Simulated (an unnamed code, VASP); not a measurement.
# Cross-check of Al19As19H30 (H-capped AlAs nanowire along [111]) between VASP and the unnamed code, part 3 of 3

One calculation is typed for both programs; each brings its own data sets. How far apart do they land? Of the first pair: The structure shown is the start of the unnamed-code relaxation below; VASP solves that cell, so the two are compared at the walk's first step.

VASP 6.6.1 and the unnamed code.

So far. Step 4 (Comparison): The forces differ by 31 meV/Å r.m.s., which is 8.4 % of the r.m.s. force of 0.366 eV/Å (both taken over all components). Where the cell holds vacuum, a pressure given here is an average over it and none of the material. Step 5 (unnamed code: relaxation, PBE): This is the run of step 2 again, met here at its other cell.

### Step 8. VASP: single point, PBE, pair 3

Level of this step: PBE; plane waves and PAW (Al, As, H) (VASP).

A single point takes one fixed geometry, so differences don't come from the geometry; what else differs is listed under the comparison.

File INCAR:

```
SYSTEM = Al19As19H30
PREC = Accurate
ENCUT = 400
EDIFF = 1E-06
NELM = 120
ISMEAR = -1
SIGMA = 0.025
LREAL = Auto
ALGO = Normal
GGA = PE
NBANDS = 144
LORBIT = 11
LWAVE = .FALSE.
LCHARG = .FALSE.
ISIF = 2
LASPH = .TRUE.
GGA_COMPAT = .FALSE.
EFERMI = MIDGAP
KPAR = 2
```

File POSCAR:

```
Al19As19H30
1.0
   19.5859900000      0.0000000000      0.0000000000
    0.0000000000     21.1670800000      0.0000000000
    0.0000000000      0.0000000000      9.8051400000
Al As H
19 19 30
Direct
    0.3981700000      0.3362200000      0.9964300000
    0.3969900000      0.4462500000      0.3311500000
    0.2967100000      0.3929200000      0.6658600000
    0.3983700000      0.6663200000      0.0041100000
    0.2954000000      0.5033500000      0.9995800000
    0.2956500000      0.6115500000      0.3291800000
    0.3995400000      0.5566400000      0.6695100000
    0.6020800000      0.3376000000      0.9994300000
    0.6013000000      0.4462500000      0.3330700000
    0.5004300000      0.2831600000      0.3327300000
    0.4996300000      0.3930200000      0.6679700000
    0.6038000000      0.6648400000      0.9964900000
    0.4999600000      0.5010100000      0.9977200000
    0.5004200000      0.6097000000      0.3323800000
    0.4981200000      0.7205100000      0.6644500000
    0.6031900000      0.5563300000      0.6635200000
    0.7039200000      0.3932600000      0.6654100000
    0.7030400000      0.5013500000      0.0010700000
    0.7050900000      0.6106700000      0.3330800000
    0.3976100000      0.3359700000      0.2486900000
    0.3972600000      0.4481200000      0.5821200000
    0.2948300000      0.3922100000      0.9127200000
    0.3973900000      0.6645300000      0.2484700000
    0.2956200000      0.5021300000      0.2491100000
    0.2965900000      0.6093400000      0.5818600000
    0.3982000000      0.5553000000      0.9152300000
    0.6032300000      0.3361200000      0.2511400000
    0.6010000000      0.4467500000      0.5814800000
    0.4991500000      0.2827000000      0.5835600000
    0.4988100000      0.3927400000      0.9158900000
    0.6023900000      0.6653100000      0.2528600000
    0.4995300000      0.5007700000      0.2509000000
    0.5001700000      0.6109500000      0.5811600000
    0.5002100000      0.7194700000      0.9171200000
    0.6007400000      0.5570100000      0.9145000000
    0.7034400000      0.3910200000      0.9158600000
    0.7030600000      0.5002900000      0.2513300000
    0.7032900000      0.6112000000      0.5823100000
    0.3989300000      0.2665300000      0.9470900000
    0.3348000000      0.3038600000      0.3000300000
    0.2942300000      0.3223900000      0.6117400000
    0.2296500000      0.4258200000      0.6109000000
    0.2308900000      0.3576800000      0.9690600000
    0.3296200000      0.7007200000      0.9439800000
    0.3983800000      0.7342600000      0.3009600000
    0.2280600000      0.5372800000      0.9466100000
    0.2323700000      0.4672800000      0.3012300000
    0.2319000000      0.6454600000      0.2770900000
    0.2327000000      0.5774900000      0.6372100000
    0.2951100000      0.6779000000      0.6360800000
    0.6028700000      0.2674000000      0.9498300000
    0.6657800000      0.3028100000      0.3011200000
    0.5000200000      0.2122800000      0.2806600000
    0.4374100000      0.2493500000      0.6361400000
    0.5645300000      0.2480700000      0.6356200000
    0.6689300000      0.7010900000      0.9455700000
    0.6008000000      0.7335400000      0.3001700000
    0.4343700000      0.7556800000      0.6134100000
    0.5671500000      0.7527700000      0.6122000000
    0.5006300000      0.7871200000      0.9691900000
    0.7022500000      0.3208700000      0.6161600000
    0.7700000000      0.4273700000      0.6162300000
    0.7679600000      0.3563000000      0.9699600000
    0.7692800000      0.5350900000      0.9459100000
    0.7689000000      0.4662400000      0.3014700000
    0.7676400000      0.6466500000      0.2796100000
    0.7684200000      0.5771700000      0.6334100000
    0.7046900000      0.6788600000      0.6369700000
```

File KPOINTS:

```
Automatic mesh
0
Gamma
1 1 2
0 0 0
```

The projector-augmented-wave data sets are Al, As and H (PBE family, release 64).

Started as:

```console
$ mpirun -np 8 vasp_std
```

Numbers of over 12 decimals in the logs are rounded to 6 here.

The program printed:

```text
[... set-up lines as in an earlier step ...]
 entering main loop
       N       E                     dE             d eps       ncg     rms          rms(c)
DAV:   1     0.883686871380E+03    0.88369E+03   -0.44921E+04   592   0.696E+02
DAV:   2    -0.124356267092E+03   -0.10080E+04   -0.97402E+03   848   0.150E+02
DAV:   3    -0.274257692677E+03   -0.14990E+03   -0.14868E+03   712   0.598E+01
DAV:   4    -0.280349715658E+03   -0.60920E+01   -0.60764E+01   736   0.141E+01
[...]
DAV:  25    -0.266462743219E+03   -0.53286E-05   -0.97111E-08   536   0.542E-04    0.126E-04
DAV:  26    -0.266462745003E+03   -0.17844E-05   -0.53085E-08   552   0.348E-04    0.245E-04
DAV:  27    -0.266462745735E+03   -0.73140E-06   -0.75017E-09   504   0.225E-04
   1 F= -.26646275E+03 E0= -.26646275E+03  d E =0.000000E+00
```

OUTCAR, selected parts (step 8):

```text
 POSITION                                       TOTAL-FORCE (eV/Angst)
 -----------------------------------------------------------------------------------
      7.79855      7.11680      9.77014        -0.550983     -0.041459     -0.053153
      7.77544      9.44581      3.24697        -0.270419     -0.292954      0.449804
      5.81136      8.31697      6.52885        -0.834680     -0.495568     -0.591359
      7.80247     14.10405      0.04030        -0.880580      0.436897     -1.121617
      5.78570     10.65445      9.80102        -0.711113     -0.322973     -0.476381
      5.79060     12.94473      3.22766        -0.319432     -0.060398      0.272999
      7.82539     11.78244      6.56464         0.287086     -0.297837     -0.060564
     11.79233      7.14601      9.79955         0.055649     -0.383952     -0.145560
     11.77706      9.44581      3.26580         0.258984     -0.377816      0.368655
      9.80142      5.99367      3.26246        -0.061236     -0.985096     -0.194599
      9.78575      8.31909      6.54954        -0.170398      0.339865      0.061559
     11.82602     14.07272      9.77072         0.069681      0.611673      0.191807
      9.79221     10.60492      9.78278        -0.042715      0.101763     -0.083567
      9.80122     12.90557      3.25903        -0.092244      0.437327      0.348772
[...]
-----------------------------------------------------------------------------------
    total drift:                                0.010610     -0.036242     -0.024972

  FREE ENERGIE OF THE ION-ELECTRON SYSTEM (eV)
  ---------------------------------------------------
  free  energy   TOTEN  =      -266.4627457345 eV

  energy  without entropy=     -266.4627457345  energy(sigma->0) =     -266.46274573

[... 2 parts as in an earlier step ...]
```

### Step 9. The unnamed code: single point, PBE, pair 3

The same cell, functional, mesh and smearing now go to the unnamed code, which takes its cutoff from its data sets.

The cell is taken from a series of runs on this material, whose earlier steps may have relaxed, scaled, displaced or heated it; both programs get it as it stands.

File input.yaml:

```yaml
crystal:
  lattice:
    - [19.58599, 0.0, 0.0]
    - [0.0, 21.16708, 0.0]
    - [0.0, 0.0, 9.80514]
  atoms:
    - { symbol: Al, position: [0.39817, 0.33622, 0.99643] }
    - { symbol: As, position: [0.39761, 0.33597, 0.24869] }
    - { symbol: Al, position: [0.39699, 0.44625, 0.33115] }
    - { symbol: As, position: [0.39726, 0.44812, 0.58212] }
    - { symbol: Al, position: [0.29671, 0.39292, 0.66586] }
    - { symbol: As, position: [0.29483, 0.39221, 0.91272] }
    - { symbol: Al, position: [0.39837, 0.66632, 0.00411] }
    - { symbol: As, position: [0.39739, 0.66453, 0.24847] }
    - { symbol: Al, position: [0.2954, 0.50335, 0.99958] }
    - { symbol: As, position: [0.29562, 0.50213, 0.24911] }
    - { symbol: Al, position: [0.29565, 0.61155, 0.32918] }
    - { symbol: As, position: [0.29659, 0.60934, 0.58186] }
    - { symbol: Al, position: [0.39954, 0.55664, 0.66951] }
    - { symbol: As, position: [0.3982, 0.5553, 0.91523] }
    - { symbol: Al, position: [0.60208, 0.3376, 0.99943] }
    - { symbol: As, position: [0.60323, 0.33612, 0.25114] }
    - { symbol: Al, position: [0.6013, 0.44625, 0.33307] }
    - { symbol: As, position: [0.601, 0.44675, 0.58148] }
    - { symbol: Al, position: [0.50043, 0.28316, 0.33273] }
    - { symbol: As, position: [0.49915, 0.2827, 0.58356] }
    - { symbol: Al, position: [0.49963, 0.39302, 0.66797] }
    - { symbol: As, position: [0.49881, 0.39274, 0.91589] }
    - { symbol: Al, position: [0.6038, 0.66484, 0.99649] }
    - { symbol: As, position: [0.60239, 0.66531, 0.25286] }
    - { symbol: Al, position: [0.49996, 0.50101, 0.99772] }
    - { symbol: As, position: [0.49953, 0.50077, 0.2509] }
    - { symbol: Al, position: [0.50042, 0.6097, 0.33238] }
    - { symbol: As, position: [0.50017, 0.61095, 0.58116] }
    - { symbol: Al, position: [0.49812, 0.72051, 0.66445] }
    - { symbol: As, position: [0.50021, 0.71947, 0.91712] }
    - { symbol: Al, position: [0.60319, 0.55633, 0.66352] }
    - { symbol: As, position: [0.60074, 0.55701, 0.9145] }
    - { symbol: Al, position: [0.70392, 0.39326, 0.66541] }
    - { symbol: As, position: [0.70344, 0.39102, 0.91586] }
    - { symbol: Al, position: [0.70304, 0.50135, 0.00107] }
    - { symbol: As, position: [0.70306, 0.50029, 0.25133] }
    - { symbol: Al, position: [0.70509, 0.61067, 0.33308] }
    - { symbol: As, position: [0.70329, 0.6112, 0.58231] }
    - { symbol: H, position: [0.39893, 0.26653, 0.94709] }
    - { symbol: H, position: [0.3348, 0.30386, 0.30003] }
    - { symbol: H, position: [0.29423, 0.32239, 0.61174] }
    - { symbol: H, position: [0.22965, 0.42582, 0.6109] }
    - { symbol: H, position: [0.23089, 0.35768, 0.96906] }
    - { symbol: H, position: [0.32962, 0.70072, 0.94398] }
    - { symbol: H, position: [0.39838, 0.73426, 0.30096] }
    - { symbol: H, position: [0.22806, 0.53728, 0.94661] }
    - { symbol: H, position: [0.23237, 0.46728, 0.30123] }
    - { symbol: H, position: [0.2319, 0.64546, 0.27709] }
    - { symbol: H, position: [0.2327, 0.57749, 0.63721] }
    - { symbol: H, position: [0.29511, 0.6779, 0.63608] }
    - { symbol: H, position: [0.60287, 0.2674, 0.94983] }
    - { symbol: H, position: [0.66578, 0.30281, 0.30112] }
    - { symbol: H, position: [0.50002, 0.21228, 0.28066] }
    - { symbol: H, position: [0.43741, 0.24935, 0.63614] }
    - { symbol: H, position: [0.56453, 0.24807, 0.63562] }
    - { symbol: H, position: [0.66893, 0.70109, 0.94557] }
    - { symbol: H, position: [0.6008, 0.73354, 0.30017] }
    - { symbol: H, position: [0.43437, 0.75568, 0.61341] }
    - { symbol: H, position: [0.56715, 0.75277, 0.6122] }
    - { symbol: H, position: [0.50063, 0.78712, 0.96919] }
    - { symbol: H, position: [0.70225, 0.32087, 0.61616] }
    - { symbol: H, position: [0.77, 0.42737, 0.61623] }
    - { symbol: H, position: [0.76796, 0.3563, 0.96996] }
    - { symbol: H, position: [0.76928, 0.53509, 0.94591] }
    - { symbol: H, position: [0.7689, 0.46624, 0.30147] }
    - { symbol: H, position: [0.76764, 0.64665, 0.27961] }
    - { symbol: H, position: [0.76842, 0.57717, 0.63341] }
    - { symbol: H, position: [0.70469, 0.67886, 0.63697] }
kpoints:
  mp_grid: { grid: [1, 1, 2] }
hamiltonian:
  xc: pbe
  pseudopotentials: { kind: paw, paw: { folder: soft_1 } }
scf:
  occupations: { method: fermi_dirac, width: 0.025 }
output:
  forces: true
```

Started as:

```console
$ dft run input.yaml --threads 16 --pin off --max-ram 31232MiB --backend cpu --events-out ev --progress --plain --runs-dir out
```

The program printed:

```text
[...]
Crystal: 68 atoms, lattice volume = 4064.997 Å³
Basis set: ecut = 420 eV, 79535 PW (Γ), exchange–correlation on 270×288×144 points (8 copies of the dense FFT grid, shifted against one another)
Bands: 254, of which v1, the nominal top of the filled ones, is band 186 counted from 1 (185 counted from 0)
Symmetry: 1 space group operations
[...]
k-points: 2
[...]
atom   5  Al    -0.83068914    -0.49366051    -0.58863809
  atom   6  As     0.18010147     0.14558656     0.88317016
  atom   7  Al    -0.87715485     0.43599839    -1.12097299
  atom   8  As     0.45921718     0.37486717     0.68764865
[...]
atom  65  H     -0.58812854     0.31592918    -0.14499840
  atom  66  H      0.72042718     0.35637489    -0.23499331
  atom  67  H     -0.45936420     0.50666519    -0.00031287
  atom  68  H      0.20419762    -0.38498968     0.02521049
  max |Σ_I F_I| component: 1.48e-4 eV/Å
[key lines of the parts left out:]
SCF converged after 11 iterations
Free energy (F): -102960.733619 eV
Fermi energy:    -1.909095 eV
```

The job ended after 14 s (16 threads of Arm Neoverse V2, shared host; peak memory 9.5 GiB).

### Step 10. Side by side

What differs besides the data sets and the points named for the pairs above, as far as they apply: the data sets hold 372 valence electrons in the unnamed code (on its PAW soft_1 files) and 182 in VASP. Total energies have different zeros and are not compared.

Both answers:

```tsv
quantity	unnamed code	VASP	difference
gap on the k mesh (eV)	2.818	2.813	+0.005
```

Forces on 9 of the 68 atoms, those with the largest forces and the largest differences (eV/Å; atoms numbered as in POSCAR):

```tsv
atom	unnamed code x, y, z	VASP x, y, z
Al3	-0.831, -0.494, -0.589	-0.835, -0.496, -0.591
Al4	-0.877, 0.436, -1.121	-0.881, 0.437, -1.122
Al10	-0.061, -0.982, -0.201	-0.061, -0.985, -0.195
Al16	-0.810, -0.385, 0.457	-0.804, -0.382, 0.455
As20	0.542, 0.753, -0.129	0.634, 0.797, -0.156
As29	0.941, 0.329, -0.004	0.964, 0.403, -0.051
H40	-0.248, -0.198, 0.197	-0.338, -0.247, 0.234
H52	0.205, -0.134, 0.174	0.292, -0.184, 0.210
H58	-0.919, 0.279, -0.262	-0.923, 0.282, -0.264
```

The forces differ by 31 meV/Å r.m.s., which is 8.4 % of the r.m.s. force of 0.366 eV/Å (both taken over all components). A gap on the mesh is an upper bound, since the band edges may lie between its points. Where the cell holds vacuum, a pressure given here is an average over it and none of the material.

### Step 11. What came out

- r.m.s. force difference (single point, PBE, start cell, pair 1): 8.4 % of the r.m.s. force
- r.m.s. force difference (single point, PBE, relaxed atoms in a fixed cell, pair 2): 33 meV/Å
- r.m.s. force difference (single point, PBE, pair 3): 8.4 % of the r.m.s. force

The r.m.s. force difference is 8.4 % of the r.m.s. force (single point, PBE, start cell, pair 1), beyond the 3 % picked in this series as the mark of a large difference. The data sets hold unlike numbers of valence electrons (372 in the unnamed code and 182 in VASP), so part of the differences may come from the potentials. What causes the difference of the single point, PBE, start cell, pair 1 pair stays open here. What causes the difference of the single point, PBE, relaxed atoms in a fixed cell, pair 2 pair stays open here. What causes the difference of the single point, PBE, pair 3 pair stays open here. Such differences can come from data sets, numerical settings and the points named under the comparisons, not from the functional's error against experiment.

[Lines on the potential files, build, host, timing and source positions are cut from VASP's logs without a mark.]

[Logs are printed without paths, hosts, clocks, repeated set-up lines and the standing remarks that a program may print on its own settings, such as how far it seeks lower states.]

[Hosts, paths, dates, database ids (printed as entryN), source tags and the programs' standing remarks are cut or masked in the printed files.]

[VASP runs that did not converge can be left out without a line of their own.]
